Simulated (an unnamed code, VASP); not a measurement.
# Cross-check of Ga2O3 (partly crystallised Ga2O3) between VASP and the unnamed code, part 3 of 3

Aim: how closely do two programs agree when they are given the same cell, functional and k mesh? Of the first pair: The structure shown is the start of the unnamed-code relaxation below; VASP solves that cell, so the two are compared at the walk's first step.

VASP 6.6.1 and the unnamed code.

So far. Step 3 (VASP: single point, PBEsol, start cell, pair 1): The run ends at a pressure of 0.57 GPa, with forces up to 0.35 eV/Å. Step 5 (VASP: single point, PBEsol, pair 2): The run ends at a pressure of -0.79 GPa, with forces up to 1.3 eV/Å.

## Step 9: VASP: single point, PBEsol, start cell, pair 3

Level of this step: PBEsol; plane waves and PAW (Ga_d, O) (VASP).

The same cell, functional and mesh now go to VASP, with its own data sets.

INCAR reads:

```
SYSTEM = Ga2O3
PREC = Accurate
ENCUT = 520
EDIFF = 1E-06
NELM = 120
ISMEAR = 0
SIGMA = 0.01
LREAL = Auto
ALGO = Normal
GGA = PS
NBANDS = 336
LORBIT = 11
LWAVE = .FALSE.
LCHARG = .FALSE.
ISIF = 2
LASPH = .TRUE.
GGA_COMPAT = .FALSE.
EFERMI = MIDGAP
NCORE = 2
```

POSCAR reads:

```
Ga2O3
1.0
    8.6698500000      0.1133000000     -0.1388900000
    0.1121700000      8.9819300000      0.1064600000
   -0.1375000000      0.1064600000      8.8809000000
Ga O
26 39
Direct
    0.8330156244      0.9578563629      0.8390055233
    0.3729540982      0.1531981722      0.5093841972
    0.8746815397      0.6576450685      0.9841875964
    0.5945558251      0.4510881586      0.1164245756
    0.8417750613      0.6782685782      0.6468720136
    0.7633240982      0.0085458989      0.4673747354
    0.0955780822      0.9443157800      0.6114293576
    0.2139919536      0.8812890326      0.9682351239
    0.4595969541      0.4168687186      0.6879768466
    0.1756976267      0.2241355874      0.7760971488
    0.9618679561      0.9026070979      0.2007006372
    0.2733173899      0.5087898898      0.9817580741
    0.4170977780      0.5436146483      0.3807449127
    0.1294496634      0.5652892892      0.6015830114
    0.4994819857      0.8224367338      0.5620845228
    0.5306626122      0.6990663481      0.8849419684
    0.4922428857      0.0499418426      0.8543560682
    0.0183343942      0.3106283214      0.0618154661
    0.7391442257      0.1403764508      0.1324770310
    0.7990037840      0.3519721843      0.8292631014
    0.6842245587      0.7326964119      0.2822607043
    0.0339484864      0.1755705586      0.3747057014
    0.3022091237      0.8942498983      0.3172056865
    0.7571245064      0.3906791894      0.4740246277
    0.0515045006      0.5547355251      0.2768071160
    0.3639527565      0.1855964139      0.1347938614
    0.2836639382      0.1090019848      0.3072767099
    0.8801102826      0.5381761843      0.8108462296
    0.2284285451      0.4444191607      0.7446670469
    0.9801199075      0.2461484354      0.8582039986
    0.4699209433      0.6131466341      0.5928781688
    0.0622321865      0.3504767655      0.2695032792
    0.7860908336      0.3586225793      0.0452095166
    0.2904751351      0.9041759352      0.5236164715
    0.6597729192      0.6605845209      0.0678546130
    0.6477627640      0.5125381634      0.3308902203
    0.0452008453      0.7440149350      0.6621142131
    0.1652583578      0.0066470192      0.8066237759
    0.1509985262      0.1762139771      0.5621854142
    0.3154078179      0.7044910977      0.9306271740
    0.4795879218      0.8705010242      0.7672686808
    0.6934366289      0.0897788710      0.9219058378
    0.8981172047      0.6964644738      0.2324644902
    0.4175918843      0.3541616815      0.4849840989
    0.5530052655      0.0291219262      0.5079222355
    0.3877132788      0.4894257885      0.1717444435
    0.2052720583      0.6036349457      0.4108195408
    0.9259133775      0.5153326734      0.5129815438
    0.9573808110      0.1171852067      0.1454013764
    0.1688891168      0.8423875704      0.1718830781
    0.7392817837      0.7709395820      0.8126433829
    0.0630393383      0.5367017002      0.0548613621
    0.9598768507      0.8548956607      0.9809597117
    0.5064578092      0.4834553240      0.8919448785
    0.7385261781      0.9482439868      0.2420051848
    0.4711418400      0.7631984040      0.3289966994
    0.7221604511      0.7850491944      0.4980491310
    0.2347937290      0.2908454625      0.9989130711
    0.8141182307      0.2097409670      0.3971606321
    0.8826555157      0.0148275497      0.6520300289
    0.4003046707      0.2008091618      0.7382270009
    0.5593020502      0.2430878897      0.1675058074
    0.6742436038      0.3491549586      0.6614954179
    0.3887092492      0.0075249641      0.0297815221
    0.0003097426      0.9672674897      0.4042459349
```

KPOINTS reads:

```
Automatic mesh
0
Gamma
1 1 1
0 0 0
```

Potentials, in the order of the species: Ga_d and O (PBE family, release 64).

The run is started by

```sh
$ mpirun -np 8 vasp_gam
```

Numbers of over 12 decimals in the logs are rounded to 6 here.

What it wrote:

```text
[... set-up lines as in an earlier step ...]
 entering main loop
       N       E                     dE             d eps       ncg     rms          rms(c)
DAV:   1     0.160525193301E+05    0.16053E+05   -0.20299E+05   720   0.363E+03
DAV:   2     0.395726412305E+04   -0.12095E+05   -0.11330E+05   672   0.109E+03
DAV:   3     0.167569964593E+03   -0.37897E+04   -0.35659E+04   848   0.394E+02
DAV:   4    -0.407848457603E+03   -0.57542E+03   -0.56249E+03   760   0.160E+02
[...]
DAV:  19    -0.409181973629E+03    0.13642E-05   -0.16675E-05  1064   0.302E-02    0.381E-03
DAV:  20    -0.409181974869E+03   -0.12393E-05   -0.14778E-05   680   0.149E-02    0.225E-03
DAV:  21    -0.409181974792E+03    0.76398E-07   -0.32080E-06   536   0.139E-02
   1 F= -.40918197E+03 E0= -.40918197E+03  d E =0.000000E+00
```

Hardware: 8 MPI ranks of Intel Xeon 6975P-C (Granite Rapids), shared host.

Parts of OUTCAR (step 9):

```text
  Total       15.6622881      7.3124202      7.4592197     -0.0450903     -0.1852695      0.7087751
  in kB       36.3052988     16.9502436     17.2905260     -0.1045197     -0.4294561      1.6429458
  external PRESSURE =      23.5153561 kB  Pullay stress =       0.0000000 kB

 POSITION                                       TOTAL-FORCE (eV/Angst)
 -----------------------------------------------------------------------------------
      7.21420      8.78710      7.43740         0.083430      0.031261     -0.070719
      3.18060      1.47250      4.48830         0.036268      0.099389     -0.017774
      7.52180      6.11080      8.68900         0.039477     -0.032736     -0.036609
      5.18930      4.13140      0.99940         0.105443      0.019261     -0.013698
      7.28520      6.25640      5.70010        -0.200917     -0.034571      0.028245
      6.55460      0.21300      4.04560         0.111750      0.022039     -0.048542
      0.85050      8.55770      5.51730         0.012736     -0.030779      0.075618
      1.82100      8.04300      8.66290        -0.072845     -0.000464     -0.054965
      3.93680      3.86960      6.09040        -0.050131      0.031554      0.006756
      1.44170      2.11570      6.89190         0.015939     -0.048287     -0.062756
      8.41290      8.23750      1.74490        -0.068127      0.025218      0.026159
      2.29170      4.70540      8.73510         0.041634      0.015910     -0.069365
      3.62480      4.97050      3.38130         0.046320     -0.084667      0.008304
      1.10300      5.15610      5.38480         0.116716     -0.019683      0.032626
[...]
-----------------------------------------------------------------------------------
    total drift:                                0.045378     -0.005273     -0.014351

  FREE ENERGIE OF THE ION-ELECTRON SYSTEM (eV)
  ---------------------------------------------------
  free  energy   TOTEN  =      -409.1819747923 eV

  energy  without entropy=     -409.1819747923  energy(sigma->0) =     -409.18197479

[... 1 part as in an earlier step ...]

[... 1 further part left out ...]
```

The run ends at a pressure of 2.35 GPa, with forces up to 0.21 eV/Å.

## Step 10: Comparison

Forces on 8 of the 65 atoms, those with the largest forces and the largest differences (eV/Å; atoms numbered as in POSCAR):

| atom | unnamed code x, y, z | VASP x, y, z |
| --- | --- | --- |
| Ga5 | -0.192, -0.047, 0.033 | -0.201, -0.035, 0.028 |
| Ga7 | -0.001, 0.002, 0.058 | 0.013, -0.031, 0.076 |
| Ga15 | 0.023, -0.070, 0.129 | 0.012, -0.074, 0.171 |
| Ga17 | -0.143, -0.070, -0.100 | -0.146, -0.080, -0.113 |
| Ga22 | 0.139, 0.010, -0.041 | 0.163, 0.042, -0.029 |
| Ga26 | -0.195, -0.109, -0.008 | -0.187, -0.099, 0.006 |
| O46 | -0.147, 0.042, 0.031 | -0.169, 0.040, 0.036 |
| O49 | 0.165, -0.002, -0.035 | 0.176, -0.012, -0.044 |

The forces differ by 13 meV/Å r.m.s., which is 20.7 % of the r.m.s. force of 0.063 eV/Å (both taken over all components).

## Step 11: Outcome

```yaml
r_m_s_force_difference_single_point_pbesol_start_cell_pair_1: 13 meV/Å
r_m_s_force_difference_single_point_pbesol_pair_2: 3.6 % of the r.m.s. force
r_m_s_force_difference_single_point_pbesol_start_cell_pair_3: 13 meV/Å
```

In words: The r.m.s. force difference is 3.6 % of the r.m.s. force (single point, PBEsol, pair 2), beyond the 3 % picked in this series as the mark of a large difference. What causes the difference of the single point, PBEsol, start cell, pair 1 pair stays open here. What causes the difference of the single point, PBEsol, pair 2 pair stays open here. What causes the difference of the single point, PBEsol, start cell, pair 3 pair stays open here. 9 further pairs of this series are not shown here. Such differences can come from data sets, numerical settings and the points named under the comparisons, not from the functional's error against experiment.

[Lines on the potential files, build, host, timing and source positions are cut from VASP's logs without a mark.]

[Logs are printed without paths, hosts, clocks, repeated set-up lines and the standing remarks that a program may print on its own settings, such as how far it seeks lower states.]

[Hosts, paths, dates, database ids (printed as entryN), source tags and the programs' standing remarks are cut or masked in the printed files.]

[VASP runs that did not converge can be left out without a line of their own.]
